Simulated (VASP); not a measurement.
Take Li3N (alpha), without spin-orbit terms, in VASP with PAW potentials, and its band gap.

**Question.** One run gives 1.08 eV. Which level is it?
(A) PBEsol (own cell)
(B) SCAN (own cell)
(C) r2SCAN (own cell)

**Answer.** A, PBEsol (own cell).  The others give 1.51 (SCAN (own cell)), 1.54 (r2SCAN (own cell)).

Only levels that ran to the end are used. Left out are those held back, those with too coarse a band path, GW runs whose mesh misses a band edge, hybrids' fits of cells that aren't cubic and levels without matching references; a question may draw on a part of the rest.

The compound is Li3N in the alpha structure.
